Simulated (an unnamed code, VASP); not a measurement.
**NaTb in two plane-wave programs**

Wanted: the spread between two codes on one cell, functional and k mesh. The cell is invented: As first built, before any earlier steps moved the atoms (in the runner's words): it takes the TbTl structure with some of its atoms replaced by other elements, volume scaled by an estimate. It may not be a known or stable phase. The cell is taken from a series of VASP runs on this material, whose earlier steps may have relaxed, scaled or displaced it; both programs get it as it stands.

Main program and level: unnamed code; plane waves, with VASP 6.6.1 beside it; relaxation of cell and atoms at RPBE.

In doubt: a part-filled 4f shell, where there is one, can sit in one of many states, so energies may not be the lowest and differences between runs may mislead; derivatives with an open 4f shell can jump between states, which bears on forces and vibrations.

## Step 1: The starting structure

It takes space group Pm-3m (No. 221, cubic). Conventional cell: a = 4.173 Å, b = 4.173 Å, c = 4.173 Å, α = 90.00°, β = 90.00°, γ = 90.00°. Nearest to Tb lie 8 Na at 3.61 Å. Nearest to Na lie 8 Tb at 3.61 Å. As first built, before any earlier steps moved the atoms (in the runner's words): sites of the TbTl structure (space group 221) filled with other elements, volume scaled by an estimate. Farther neighbours are not listed.

## Step 2: unnamed code: relaxation of cell and atoms, RPBE

The unnamed code runs on its default PAW (the set named soft_2) files.

The relaxed volume is the usual yardstick between codes: its relative difference is about their pressure difference at one cell divided by the bulk modulus.

The input, input.yaml:

```yaml
crystal:
  lattice:
    - [4.1728656384, 0.0, 0.0]
    - [0.0, 4.1728656384, 0.0]
    - [0.0, 0.0, 4.1728656384]
  atoms:
    - { symbol: Tb, position: [0.0, 0.0, 0.0], spin: 6.0 }
    - { symbol: Na, position: [0.5, 0.5, 0.5] }
hamiltonian:
  xc: rpbe
  pseudopotentials: { kind: paw }
magnetization:
  spin_polarized: true
kpoints:
  mp_grid: { grid: [6, 6, 6] }
scf:
  occupations: { method: fermi_dirac, width: 0.05 }
relax:
  f_tol: 0.01
  max_steps: 60
  cell: { stress_tol: 0.05 }
output:
  forces: true
  stress: true
```

Command:

```console
$ dft run input.yaml --threads 4 --pin off --max-ram 9216MiB --backend cpu --events-out ev --progress --plain --runs-dir out
```

Numbers of over 12 decimals in the logs are rounded to 6 here.

What it wrote:

```text
Engine: dft, aarch64-unknown-linux-gnu
Pseudopotentials: kind: paw
Pseudopotential: Tb, paw, valence charge 19, recommended cutoff 420 eV (normal), Tb.paw
Pseudopotential: Na, paw, valence charge 9, recommended cutoff 420 eV (normal), Na.paw
Functional definition: RPBE
  parameter kappa = 0.804
  parameter beta = 0.066725
  exchange = rpbe_x(kappa = kappa, mu = beta*pi^2/3)
  correlation = pbe_c(beta = beta)
Crystal: 2 atoms, lattice volume = 72.661 Å³
Basis set: ecut = 420 eV, 1365 PW (Γ), exchange–correlation on 60×60×60 points (8 copies of the dense FFT grid, shifted against one another)
Bands: 21, of which v1, the nominal top of the filled ones, is band 14 counted from 1 (13 counted from 0)
Symmetry: 48 space group operations
Space group: Pm-3m (ITA 221), of the structure as read, at distance tolerance 4.2e-5 Å
Magnetic group: BNS 221.92 (UNI 1594), of the structure as read, at distance tolerance 4.2e-5 Å
k-points: 20 of 216
Non-local potential: Tb, projectors of the file, l = 0: 3, l = 1: 2, l = 2: 2, l = 3: 3
Non-local potential: Na, projectors of the file, l = 0: 3, l = 1: 2, l = 2: 1
PAW form: soft (Blöchl's): semilocal exchange-correlation on the pseudo side does not see the compensation charge
PAW frozen core: Tb, regenerated for the run's functional, and the local potential with it (the file was generated under x = pbe(κ = 0.804, μ = 0.219515), c = pbe(β = 0.066725))
PAW frozen core: Na, regenerated for the run's functional, and the local potential with it (the file was generated under x = pbe(κ = 0.804, μ = 0.219515), c = pbe(β = 0.066725))
PAW one-centre angular grid: Tb, 590 points (default); XC on 64 Gauss nodes
PAW one-centre angular grid: Na, 110 points (default); XC on 64 Gauss nodes
Initial density: superposition of atomic densities (chi_scale 0.1, normalization cell)
Starting moments: Σ|m| = 6 μB on 1 of 2 sites
Initial wavefunctions: pseudopotential atomic-orbital guess
Functional: x = rpbe, c = pbe(β = 0.066725)
iter 1 solved again at ethr=5.08e-4 eV; its pass at ethr=3.10e-3 eV (dr2=1.42e-1 eV) is discarded
SCF iter   1: F=—  HF=-11443.057805 eV  |F-HF|=—  |Δ(HF+E_count)|=         —  Δρ=1.32e-2 (↑7.26e-3 ↓1.32e-2)  dr2=1.43e-1  dr2_m=5.53e-2  M=6.014 μB ∫|m|=6.014 μB  β_m=0.30  ethr=5.08e-4  ⟨swp⟩=1.1  Hψ=4579  notcnv=0
Mixer restart at iter 1: flushing history
preconditioner: auto → Kerker (q_TF=auto, 2.327 Å⁻¹)  [metal: Δε(μ)=0.006 eV  Ē_g=4.007 eV  σ=0.050 eV  W_gap=0.03  n_scr=18 (ndim 8)  ℏωp=15.1 eV  f_vac=0.000  D(μ)=20.13/eV (n_scr^D=460)]
spin=Collinear: Kerker preconditioning applied to the charge; magnetization (m = ρ↑ − ρ↓) channel mixes plain (no charge-response kernel on spin).
SCF iter   2: F=—  HF=-11443.126664 eV  |F-HF|=—  |Δ(HF+E_count)|=   6.89e-2  Δρ=1.14e-2 (↑5.70e-3 ↓1.14e-2)  dr2=1.11e-1  dr2_m=3.63e-2  M=6.025 μB ∫|m|=6.025 μB  β_m=0.65  ethr=5.08e-4  ⟨swp⟩=1.7  Hψ=909  notcnv=0
SCF iter   3: F=—  HF=-11443.246101 eV  |F-HF|=—  |Δ(HF+E_count)|=   1.19e-1  Δρ=4.81e-3 (↑3.00e-3 ↓4.81e-3)  dr2=3.89e-2  dr2_m=6.01e-3  M=6.063 μB ∫|m|=6.063 μB  β_m=0.82  ethr=3.95e-4  ⟨swp⟩=3.1  Hψ=1445  notcnv=0  defer=2
SCF iter   4: F=—  HF=-11443.256976 eV  |F-HF|=—  |Δ(HF+E_count)|=   1.09e-2  Δρ=1.07e-3 (↑8.82e-4 ↓1.07e-3)  dr2=3.64e-3  dr2_m=2.67e-4  M=6.130 μB ∫|m|=6.130 μB  β_m=0.91  ethr=1.39e-4  ⟨swp⟩=3.4  Hψ=1839  notcnv=0
SCF iter   5: F=—  HF=-11443.259907 eV  |F-HF|=—  |Δ(HF+E_count)|=   2.93e-3  Δρ=2.01e-3 (↑1.20e-3 ↓2.01e-3)  dr2=5.12e-3  dr2_m=1.97e-4  M=6.167 μB ∫|m|=6.167 μB  β_m=0.91  ethr=1.30e-5  ⟨swp⟩=2.4  Hψ=1691  notcnv=0
SCF iter   6: F=—  HF=-11443.260170 eV  |F-HF|=—  |Δ(HF+E_count)|=   2.63e-4  Δρ=7.87e-4 (↑3.30e-4 ↓7.87e-4)  dr2=3.24e-4  dr2_m=1.58e-4  M=6.190 μB ∫|m|=6.190 μB  β_m=0.96  ethr=1.30e-5  ⟨swp⟩=2.0  Hψ=1800  notcnv=0
SCF iter   7: F=—  HF=-11443.260679 eV  |F-HF|=—  |Δ(HF+E_count)|=   5.09e-4  Δρ=5.86e-4 (↑1.60e-4 ↓5.86e-4)  dr2=1.02e-4  dr2_m=6.80e-5  M=6.214 μB ∫|m|=6.214 μB  β_m=0.96  ethr=1.16e-6  ⟨swp⟩=2.0  Hψ=1374  notcnv=0
SCF iter   8: F=—  HF=-11443.261320 eV  |F-HF|=—  |Δ(HF+E_count)|=   6.42e-4  Δρ=3.25e-4 (↑8.68e-5 ↓3.25e-4)  dr2=1.29e-5  dr2_m=2.05e-5  M=6.233 μB ∫|m|=6.233 μB  β_m=0.98  ethr=3.65e-7  ⟨swp⟩=2.1  Hψ=1516  notcnv=0
SCF iter   9: F=—  HF=-11443.261560 eV  |F-HF|=—  |Δ(HF+E_count)|=   2.40e-4  Δρ=1.64e-4 (↑3.59e-5 ↓1.64e-4)  dr2=4.44e-6  dr2_m=4.83e-6  M=6.243 μB ∫|m|=6.243 μB  β_m=0.99  ethr=4.59e-8  ⟨swp⟩=2.5  Hψ=1438  notcnv=0
SCF iter  10: F=—  HF=-11444.325944 eV  |F-HF|=—  |Δ(HF+E_count)|=         —  Δρ=1.70e-2 (↑4.32e-4 ↓1.70e-2)  dr2=2.79e-2  dr2_m=4.81e-2  M=6.302 μB ∫|m|=6.302 μB  β_m=1.00  ethr=1.59e-8  ⟨swp⟩=2.5  Hψ=1485  notcnv=0
Mixer restart at iter 10: flushing history
SCF iter  11: F=—  HF=-11443.291320 eV  |F-HF|=—  |Δ(HF+E_count)|=    1.03e0  Δρ=1.48e-3 (↑1.20e-3 ↓1.48e-3)  dr2=2.75e-3  dr2_m=2.11e-4  M=6.351 μB ∫|m|=6.351 μB  β_m=0.99  ethr=1.79e-4  ⟨swp⟩=2.6  Hψ=1669  notcnv=0
SCF iter  12: F=—  HF=-11443.295357 eV  |F-HF|=—  |Δ(HF+E_count)|=   4.04e-3  Δρ=2.65e-3 (↑2.20e-3 ↓2.65e-3)  dr2=1.21e-2  dr2_m=1.55e-4  M=6.390 μB ∫|m|=6.390 μB  β_m=0.99  ethr=9.81e-6  ⟨swp⟩=3.0  Hψ=2204  notcnv=0
SCF iter  13: F=—  HF=-11443.290352 eV  |F-HF|=—  |Δ(HF+E_count)|=   5.00e-3  Δρ=6.63e-4 (↑3.55e-4 ↓6.63e-4)  dr2=2.14e-4  dr2_m=1.22e-4  M=6.400 μB ∫|m|=6.400 μB  β_m=0.99  ethr=9.81e-6  ⟨swp⟩=2.9  Hψ=1702  notcnv=0
SCF iter  14: F=—  HF=-11443.291051 eV  |F-HF|=—  |Δ(HF+E_count)|=   6.98e-4  Δρ=4.94e-4 (↑2.23e-4 ↓4.94e-4)  dr2=1.27e-4  dr2_m=6.10e-5  M=6.427 μB ∫|m|=6.427 μB  β_m=0.62  ethr=7.65e-7  ⟨swp⟩=2.0  Hψ=1660  notcnv=0
SCF iter  15: F=—  HF=-11443.291483 eV  |F-HF|=—  |Δ(HF+E_count)|=   4.32e-4  Δρ=1.71e-4 (↑1.01e-4 ↓1.71e-4)  dr2=1.66e-5  dr2_m=8.77e-6  M=6.456 μB ∫|m|=6.456 μB  β_m=1.00  ethr=4.54e-7  ⟨swp⟩=2.0  Hψ=1497  notcnv=0
SCF iter  16: F=—  HF=-11443.291585 eV  |F-HF|=—  |Δ(HF+E_count)|=   1.02e-4  Δρ=2.06e-5 (↑1.51e-5 ↓2.06e-5)  dr2=5.99e-7  dr2_m=6.05e-8  M=6.478 μB ∫|m|=6.478 μB  β_m=1.00  ethr=5.94e-8  ⟨swp⟩=2.7  Hψ=1599  notcnv=0
SCF iter  17: F=—  HF=-11443.291586 eV  |F-HF|=—  |Δ(HF+E_count)|=   7.42e-7  Δρ=8.88e-6 (↑8.21e-6 ↓8.88e-6)  dr2=1.00e-7  dr2_m=1.95e-8  M=6.477 μB ∫|m|=6.477 μB  β_m=1.00  ethr=2.14e-9  ⟨swp⟩=2.0  Hψ=1425  notcnv=0
SCF iter  18: F=—  HF=-11443.291586 eV  |F-HF|=—  |Δ(HF+E_count)|=   1.89e-7  Δρ=4.38e-6 (↑4.33e-6 ↓4.38e-6)  dr2=1.97e-8  dr2_m=7.06e-9  M=6.477 μB ∫|m|=6.477 μB  β_m=1.00  ethr=3.59e-10  ⟨swp⟩=2.0  Hψ=1410  notcnv=0
SCF iter  19: F=—  HF=-11443.291586 eV  |F-HF|=—  |Δ(HF+E_count)|=   9.52e-8  Δρ=1.16e-6 (↑1.16e-6 ↓9.06e-7)  dr2=2.35e-9  dr2_m=3.68e-10  M=6.476 μB ∫|m|=6.476 μB  β_m=1.00  ethr=7.04e-11  ⟨swp⟩=2.3  Hψ=1491  notcnv=0
SCF iter  20: F=-11443.291586 eV  HF=-11443.291586 eV  |F-HF|=1.49e-10  |Δ(HF+E_count)|=   5.99e-9  Δρ=6.71e-7 (↑2.39e-7 ↓6.71e-7)  dr2=3.82e-10  dr2_m=8.84e-11  M=6.476 μB ∫|m|=6.476 μB  ethr=8.40e-12  ⟨swp⟩=1.8  Hψ=2525  notcnv=0
SCF 1 converged in 20 iterations: F = -11443.291586 eV  dr2 = 3.82e-10
  greatest PAW one-centre occupation: 0.999 electrons in one spin orbital (limit 2), on the Na atom at site 1 (counted from 0), in its partial waves of l = 0
relax step   1: F+E_penalty+E_count = -11443.29158617 eV  Δ(F+E_penalty+E_count) = +0.000e0 eV  max|allowed force component| = 5.193e-30 eV/Å  Δτ_max = 0.0000 Å  P = +0.512 GPa  Ω = 72.661 Å³  (20 SCF iters, dr2 threshold 1.00e-7 eV, accepted)
[...]
relax step   2: F+E_penalty+E_count = -11443.29389302 eV  Δ(F+E_penalty+E_count) = -2.307e-3 eV  max|allowed force component| = 5.243e-30 eV/Å  Δτ_max = 0.0000 Å  P = +0.309 GPa  Ω = 73.627 Å³  energy of the carried Pulay correction = -1.621e-4 eV  (7 SCF iters, dr2 threshold 2.00e-7 eV, accepted)
[...]
relax step   3: F+E_penalty+E_count = -11443.29515437 eV  Δ(F+E_penalty+E_count) = -1.261e-3 eV  max|allowed force component| = 3.336e-30 eV/Å  Δτ_max = 0.0000 Å  P = +0.015 GPa  Ω = 75.145 Å³  energy of the carried Pulay correction = -4.127e-4 eV  (8 SCF iters, dr2 threshold 2.00e-7 eV, accepted)
[...]
relax step   4: F+E_penalty+E_count = -11443.29558289 eV  Δ(F+E_penalty+E_count) = -4.285e-4 eV  max|allowed force component| = 4.273e-30 eV/Å  Δτ_max = 0.0000 Å  P = +0.016 GPa  Ω = 75.145 Å³  stress off target by 1.62e-2 GPa  SCF on the basis re-selected at this cell (its energy is not comparable with the rows above)  (13 SCF iters)
basis re-selected at this cell: Δ(F+E_penalty+E_count) = -4.285e-4 eV, ΔP = +0.002 GPa vs the last step (what re-selecting the basis moved, of the pressure what is left beyond the Pulay correction that the steps carried, after the strain that the cell walked since its last selection, with what the two solves' SCF thresholds leave and, on support functions, any second-order correction that the steps lacked; it is no m [...]
SCF converged after 13 iterations
Magnetization: 6.4150 μB (17.2075 up, 10.7925 down)
Absolute magnetization: 6.4150 μB (∫|ρ↑−ρ↓|, with the PAW one-centre terms)
Spin contamination: 0.0113 ħ² per cell (⟨S²⟩ above its minimum at these occupations)
Per-site moments (μB) at R_I (Å): [(5.952397, 1.507488), (0.069131, 1.507488)]
Free energy (F): -11443.295583 eV
Harris-Foulkes:  -11443.295583 eV  (|F-HF|=9.09e-12)
Internal energy: -11443.220158 eV  (E = F + TS)
E sigma→0 (E₀):  -11443.257870 eV
Entropy (-TS):   -0.075425 eV (-37.712 meV/atom)
Fermi energy:    6.164195 eV
--- Per-component energies (eV) ---
  E_band       = -334.162380
  E_kinetic    = 463.679706
  E_local      = -4728.598830  (includes V_loc(G=0)·N_el)
  E_nonlocal   = 794.966096
  E_hartree    = 1858.952202
  E_xc         = -223.648953
  E_vxc        = -248.096002  (∫ρ·V_xc dr)
  E_paw        = -7000.784333  (= ΣΔE_a)
  E_vpaw       = -334.017553  (= ΣTr[D̂ρ^β])
  E_aug_tail   = -0.000048  (compensation charges beyond the density's cutoff)
  E_ewald      = -2607.622350
  E_core_change = -0.163647  (= ΣΔE_core)
  E_smearing   = -0.075425  (= −TS)
  E_closure    = 0.000000  (closes the sum)
  Σ components = -11443.295583   (vs F -11443.295583, Δ=0.00e0)
--- Forces (eV/Å), atoms counted from 1 ---
  atom   1  Tb    -0.00000000    -0.00000000     0.00000000
  atom   2  Na     0.00000000    -0.00000000    -0.00000000
  max |Σ_I F_I| component: 8.28e-30 eV/Å
--- Stress (GPa, compression-positive) ---
        0.016180       0.000000      -0.000000
        0.000000       0.016180       0.000000
       -0.000000       0.000000       0.016180
  P = ⅓ Tr σ = 0.0162 GPa (0.162 kbar)
--- Relaxed structure (3 steps of the walk, 3 accepted, 1 SCFs on fresh bases) ---
  F+E_penalty+E_count = -11443.29558289 eV   max|allowed force component| = 4.273e-30 eV/Å   (the final SCF, on the basis selected at the relaxed cell)
  cell:  # Å, volume = 75.1446 Å³
    - [4.219872, 0, 0]
    - [0, 4.219872, 0]
    - [0, 0, 4.219872]
  atoms:
    - { symbol: Tb, position: [0, 0, 0] }
    - { symbol: Na, position: [0.5, 0.5, 0.5] }
```

Elapsed: 8.7 s, on 4 threads of Arm Neoverse V2, shared host; peak memory 0.45 GiB; 20 s of CPU time.

[end of part 1 of 2]

[Lines on the potential files, build, host, timing and source positions are cut from VASP's logs without a mark.]

[Logs are printed without paths, hosts, clocks, repeated set-up lines and the standing remarks that a program may print on its own settings, such as how far it seeks lower states.]

[Hosts, paths, dates, database ids (printed as entryN), source tags and the programs' standing remarks are cut or masked in the printed files.]
